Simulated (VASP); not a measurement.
The input files of a VASP run:

### INCAR
```
SYSTEM = BP
PREC = Accurate
ENCUT = 520
EDIFF = 1E-6
NELM = 100
ALGO = Normal
LREAL = .FALSE.
LASPH = .TRUE.
ISMEAR = 0
SIGMA = 0.05
GGA = PE
LWAVE = .FALSE.
LCHARG = .FALSE.
ISIF = 2
IBRON = 2
NSW = 10
POTIM = 0.5
ISYM = 0
```

**POSCAR**
```
BP
1
    0.0000000000     2.3154000000     2.3154000000
    2.3154000000     0.0000000000     2.3154000000
    2.3154000000     2.3154000000     0.0000000000
B P
1 1
Direct
 -0.0151161786   0.0151161786   0.0367107195
  0.2500000000   0.2500000000   0.2500000000
```

### KPOINTS
```
Automatic mesh
0
Gamma
7 7 7
0 0 0
```

POTCAR, in this order: B P (PBE.64 set). Program: vasp_std.

What VASP printed:

Q: Read input and log: which fault does this run have?
A) EDIFFG is positive, so the stop tests the energy change and not the forces
B) SIGMA is far too large
C) NSW is too small for the relaxation to finish
D) IBRION is misspelt, so VASP ignores the line and takes its default

A: D, IBRION is misspelt, so VASP ignores the line and takes its default. The run ends without an error. Against the sound run, the energy per atom (σ→0) increases by 0.071 eV/atom; the pressure increases by 1.26 GPa.

To mend it, set IBRION = 2, set NSW = 40, set EDIFFG = -0.01, remove IBRON, remove POTIM, remove ISYM.

The mended run (PBE GGA, plane waves, VASP's PBE PAW potentials (set 64)) converges, and its OSZICAR ends with
```
   7 F= -.12891082E+02 E0= -.12891082E+02  d E =-.448600E-04
```

The compound is BP in the zinc blende structure. The cell was not relaxed at this level, atoms are displaced from their ideal sites.
